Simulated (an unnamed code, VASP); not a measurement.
# Al10Ge24Pb9O72 (amorphous 63GeO2-24PbO-13Al2O3 (mol %)) in two plane-wave programs, part 2 of 2

Aim: how closely do two programs agree when they are given the same cell, functional and k mesh? Of the first pair: The structure shown is the start of the unnamed-code relaxation below; VASP solves that cell, so the two are compared at the walk's first step.

VASP 6.6.1 and the unnamed code.

So far. Step 3 (VASP: single point, RPBE, start cell, pair 1): The run ends at a pressure of 5.64 GPa, with forces up to 2.8 eV/Å.

### 6. VASP: single point, RPBE, relaxed cell, pair 2

Level of this step: RPBE; plane waves and PAW (Ge_d, Pb_d, Al, O) (VASP).

The same cell, functional, mesh and smearing now go to VASP, with its own data sets.

File INCAR:

```
SYSTEM = Al10Ge24Pb9O72
PREC = Accurate
ENCUT = 600
EDIFF = 1E-06
NELM = 120
ISMEAR = 0
SIGMA = 0.025
LREAL = Auto
ALGO = Normal
GGA = RP
NBANDS = 544
LORBIT = 11
LWAVE = .FALSE.
LCHARG = .FALSE.
ISIF = 2
LASPH = .TRUE.
GGA_COMPAT = .FALSE.
EFERMI = MIDGAP
NCORE = 4
```

File POSCAR:

```
Al10Ge24Pb9O72
1.0
   12.1071660000     -0.1119210000      0.1002170000
   -0.1119210000     12.1616650000      0.1572910000
    0.1002170000      0.1572910000     11.9570620000
Ge Pb Al O
24 9 10 72
Direct
    0.9213100000      0.5965900000      0.7984100000
    0.9747100000      0.4318100000      0.4369500000
    0.1712200000      0.7778600000      0.3419400000
    0.4782500000      0.7374800000      0.6001600000
    0.2817600000      0.8649100000      0.9832700000
    0.0186000000      0.9381500000      0.1841000000
    0.4086600000      0.6460000000      0.3477900000
    0.6824600000      0.2964000000      0.3208700000
    0.4330800000      0.6767900000      0.0694300000
    0.9416500000      0.7045400000      0.0320500000
    0.0594500000      0.9046000000      0.8074400000
    0.6234900000      0.3705900000      0.6973400000
    0.1659300000      0.5201400000      0.7289000000
    0.8224600000      0.2204000000      0.8390500000
    0.0627700000      0.5574100000      0.2346700000
    0.5878500000      0.1431900000      0.5244400000
    0.3853500000      0.0197200000      0.3917700000
    0.7869900000      0.9370200000      0.8443300000
    0.8513200000      0.3104100000      0.1014400000
    0.0824800000      0.1906500000      0.0525300000
    0.2313500000      0.8572700000      0.5927800000
    0.2400300000      0.4470500000      0.4723200000
    0.3589500000      0.2423300000      0.9898700000
    0.6728700000      0.7562200000      0.3537300000
    0.1150200000      0.1789300000      0.3584100000
    0.9558200000      0.7058300000      0.5473600000
    0.2138500000      0.4856200000      0.0082600000
    0.6346700000      0.5229000000      0.1981600000
    0.3554300000      0.2840400000      0.6919700000
    0.9059000000      0.1423900000      0.5761800000
[... 79 atom lines left out ...]
    0.7246900000      0.8062700000      0.2156200000
    0.6110600000      0.4694100000      0.0220100000
    0.1683500000      0.2208700000      0.6910800000
    0.6527400000      0.5638200000      0.8456900000
    0.4300000000      0.1763200000      0.1006700000
    0.0466100000      0.0378200000      0.7478500000
```

File KPOINTS:

```
Automatic mesh
0
Gamma
1 1 1
0 0 0
```

The projector-augmented-wave data sets are Ge_d, Pb_d, Al and O (PBE family, release 64).

Launch:

```sh
$ mpirun -np 16 vasp_gam
```

Log:

```text
[banner, memory and clock lines left out]
running   16 mpi-ranks, on    1 nodes
[...]
[... a notice as in an earlier step ...]

 LDA part: xc-table for (Slater+PW92), standard interpolation
 POSCAR, INCAR and KPOINTS ok, starting setup
[...]
entering main loop
       N       E                     dE             d eps       ncg     rms          rms(c)
DAV:   1     0.308357362312E+05    0.30836E+05   -0.34264E+05  1336   0.426E+03
DAV:   2     0.721198066341E+04   -0.23624E+05   -0.22411E+05  1088   0.120E+03
DAV:   3     0.650503017748E+03   -0.65615E+04   -0.62320E+04  1096   0.420E+02
DAV:   4    -0.706135875355E+03   -0.13566E+04   -0.13018E+04  1304   0.188E+02
[...]
DAV:  19    -0.700799487067E+03    0.26495E-06   -0.10516E-05   960   0.148E-02    0.323E-03
DAV:  20    -0.700799487289E+03   -0.22152E-06   -0.10518E-05  1080   0.880E-03    0.224E-03
DAV:  21    -0.700799487361E+03   -0.71697E-07   -0.18386E-06   744   0.466E-03
   1 F= -.70079949E+03 E0= -.70079949E+03  d E =0.000000E+00
```

Parts of OUTCAR (step 6):

```text
  Total       -6.4714359     -7.0626482     -6.6569002      0.1235939     -0.0855437     -0.3248784
  in kB       -5.8910550     -6.4292453     -6.0598863      0.1125095     -0.0778719     -0.2957422
  external PRESSURE =      -6.1267289 kB  Pullay stress =       0.0000000 kB

 POSITION                                       TOTAL-FORCE (eV/Angst)
 -----------------------------------------------------------------------------------
     11.16770      7.27800      9.73281        -0.030836     -0.015874      0.018216
     11.79644      5.21117      5.39024        -0.031314     -0.013483      0.025385
      2.02020      9.49469      4.22811         0.035003      0.006399     -0.039424
      5.76786      9.00986      7.34008        -0.029990     -0.045456     -0.040587
      3.41305     10.64187     11.92130         0.020639      0.047121      0.051933
[...]
8.96593      4.74933      5.04858        -0.042958     -0.023255     -0.021230
      7.71132      8.86703      7.29226         0.030324     -0.001787      0.013408
      6.43534      8.79489      3.91610         0.029015     -0.027552      0.019139
      5.63628     12.00751      3.47745        -0.019760      0.013229      0.006172
      6.94354      3.33469      7.24838         0.030873     -0.019108      0.005058
      5.43336      1.36673      5.99878         0.030612     -0.008111     -0.017804
      6.66687      9.07229      0.84083        -0.034079     -0.041275      0.022507
      9.62161      1.03792      9.74634         0.031287      0.009326      0.040430
[...]
-----------------------------------------------------------------------------------
    total drift:                                0.011987      0.004956      0.017878

  FREE ENERGIE OF THE ION-ELECTRON SYSTEM (eV)
  ---------------------------------------------------
  free  energy   TOTEN  =      -700.7994873607 eV

  energy  without entropy=     -700.7994873607  energy(sigma->0) =     -700.79948736

[... 1 part as in an earlier step ...]

[... 2 further parts left out ...]
[key lines of the parts left out:]
E-fermi :   3.4200
```

The run ends at a pressure of -0.61 GPa, with forces up to 0.089 eV/Å.

### 7. Comparison

What differs besides the data sets and the points named for the pairs above, as far as they apply: the cutoff is 420 eV in the unnamed code and 600 eV in VASP (PREC = Accurate, projectors in real space). Total energies have different zeros and are not compared.

Compared:

```
              quantity  unnamed  VASP  difference
        pressure (GPa)   -0.03  -0.61       +0.59
gap on the k mesh (eV)   2.864  2.851      +0.012
```

Forces on 8 of the 115 atoms, those with the largest forces and the largest differences (eV/Å; atoms numbered as in POSCAR):

```
atom         unnamed x, y, z            VASP x, y, z
 Ge5    0.017, -0.006, 0.023     0.021, 0.047, 0.052
 Ge7    0.000, 0.017, -0.005    -0.025, 0.073, 0.005
Ge14  -0.014, -0.012, -0.019  -0.072, -0.028, -0.012
Ge20    0.003, 0.008, -0.011  -0.017, -0.023, -0.069
 O44   0.005, -0.005, -0.005    0.001, 0.074, -0.022
 O85    -0.005, 0.001, 0.007   0.052, -0.025, -0.037
 O92    0.002, -0.006, 0.010   -0.031, -0.024, 0.071
O109    0.008, -0.022, 0.002     0.051, 0.007, 0.073
```

The forces differ by 26 meV/Å r.m.s., where the r.m.s. force is 0.008 eV/Å in the unnamed code and 0.027 eV/Å in VASP: the atoms lie near their places of rest in the unnamed code, so a percentage would say little (all taken over all components). A gap on the mesh is an upper bound, since the band edges may lie between its points; neither run holds spin-orbit coupling, which can move the band edges of a compound of Pb.

### 8. Results

| Quantity | Value |
| --- | --- |
| r.m.s. force difference (single point, RPBE, start cell, pair 1) | 4.0 % of the r.m.s. force |
| r.m.s. force difference (single point, RPBE, relaxed cell, pair 2) | 26 meV/Å |
| difference in pressure (single point, RPBE, relaxed cell, pair 2) | 0.59 GPa |

The r.m.s. force difference is 26 meV/Å (single point, RPBE, relaxed cell, pair 2), beyond the 12 meV/Å picked in this series as the mark of a large difference. What causes the difference of the single point, RPBE, start cell, pair 1 pair stays open here. What causes the difference of the single point, RPBE, relaxed cell, pair 2 pair stays open here. Such differences can come from data sets, numerical settings and the points named under the comparisons, not from the functional's error against experiment.

[Lines on the potential files, build, host, timing and source positions are cut from VASP's logs without a mark.]

[Logs are printed without paths, hosts, clocks, repeated set-up lines and the standing remarks that a program may print on its own settings, such as how far it seeks lower states.]

[Hosts, paths, dates, database ids (printed as entryN), source tags and the programs' standing remarks are cut or masked in the printed files.]

[VASP runs that did not converge can be left out without a line of their own.]
